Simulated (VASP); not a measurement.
Given:

```
CELL_PARAMETERS angstrom
      4.94451     0.00000     0.00000
      0.00000     4.94451     0.00000
      0.00000     0.00000     4.94451
ATOMIC_POSITIONS crystal
  Ag 0.75000 0.25000 0.75000
  Ag 0.25000 0.75000 0.75000
  Ag 0.75000 0.75000 0.25000
  Ag 0.25000 0.25000 0.25000
  O  0.00000 0.00000 0.00000
  O  0.50000 0.50000 0.50000
```

These are RPBE GGA, VASP's PBE PAW potentials (set 64) (plane waves; VASP) values and carry that method's errors. Settings: 520 eV cut-off, 6×6×6 Γ-centred mesh, first-order Methfessel-Paxton smearing of 0.10 eV, potentials Ag O.

### Question
Give the stress tensor in GPa (positive for a compressed cell).

### Answer

```
-1.51   0.00   0.00
 0.00  -1.51   0.00
 0.00   0.00  -1.51
```
The pressure is its mean diagonal, -1.51 GPa.

The compound is Ag2O in the cuprite structure. This cell is one point of a volume scan, at 1.03 of the reference volume.
